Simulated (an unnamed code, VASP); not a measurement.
**GaF in VASP and in the unnamed code**

```
Ga F
1.0
     3.16592    0.00000    0.00000
     0.00000    3.16592    0.00000
     0.00000    0.00000    3.16592
Ga F
1 1
Direct
  0.00000 0.00000 0.00000
  0.50000 0.50000 0.50000
```

Change from the starting cell: species swapped into the MgIn type (P4/mmm, No. 123).

Alike in both runs: functional PBE; k mesh 12 × 12 × 12; occupations gaussian, width 0.02 eV; no spin polarisation.

The unnamed code relaxed the structure, and its values are those at the end. VASP's run is a single point on that final structure, the one shown.

|  | VASP | unnamed code |
| --- | --- | --- |
| version | VASP 6.6.1 | unnamed code |
| potentials or method | VASP PAW PBE potentials, release 64 (Ga_d, F) | scalar-relativistic, plane waves, PAW |
| plane-wave cutoff (eV) | 520 | 420 |
| valence electrons in the cell | 20 | 20 |

The unnamed code gave:

* gap on the k mesh at the Fermi level (eV): 0.34
* least direct gap on the mesh (eV): 1.13
* pressure (GPa): 0.0

Q: Which values does VASP return?

A: gap on the k mesh at the Fermi level (eV): 0.33; least direct gap on the mesh (eV): 1.12; pressure (GPa): -0.2.

A k mesh can miss the band edges.

Time and hardware:

- unnamed code: 3.3 s of wall time on 1 thread of an AMD EPYC 9R45 (Zen 5), started by `dft run input.yaml --threads 1 --pin off --max-ram 2048MiB --backend cpu --events-out ev --progress --plain --runs-dir out`.

Each time is that of a single run on a shared host, so it is rough. The unnamed code's time covers its whole relaxation, of 3 steps. The unnamed code was a development build. These times show the scale of the cost.
